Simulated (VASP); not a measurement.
A convergence study with VASP on SrTiO₃ (cubic perovskite): one setting is varied, all else stays as given below, so the limit is that of these other settings. ε∞ is the independent-particle value.

```yaml
crystal:
  lattice:
    - [3.90500, 0.00000, 0.00000]
    - [0.00000, 3.90500, 0.00000]
    - [0.00000, 0.00000, 3.90500]
  atoms:
    - { symbol: Sr, position: [0.00000, 0.00000, 0.00000] }
    - { symbol: Ti, position: [0.50000, 0.50000, 0.50000] }
    - { symbol: O, position: [0.50000, 0.00000, 0.50000] }
    - { symbol: O, position: [0.00000, 0.50000, 0.50000] }
    - { symbol: O, position: [0.50000, 0.50000, 0.00000] }
```

Computed with LDA (Ceperley-Alder, Perdew-Zunger), VASP's LDA PAW potentials (set 64) (plane waves; VASP). The tightest run used: 700 eV cut-off, 4×4×4 Γ-centred mesh, Gaussian smearing of 0.050 eV, potentials Sr_sv Ti_sv O.

```
setting      mean ε∞  bands
-----------  -------  -----
NBANDS = 21     2.85     21
NBANDS = 22     3.47     22
NBANDS = 24     5.27     24
NBANDS = 28     6.36     28
```

Problem. These are the cheaper rows. Estimate the results at NBANDS = 148, and how far the last row shown lies from them.

Solution. 
| quantity | tightest run | last row shown is off by |
|---|---|---|
| mean ε∞ | 7.25 | -0.89 |

The compound is SrTiO3 in the cubic perovskite structure, its form at room temperature; the compound distorts only at low temperature. The cell was not relaxed at this level.
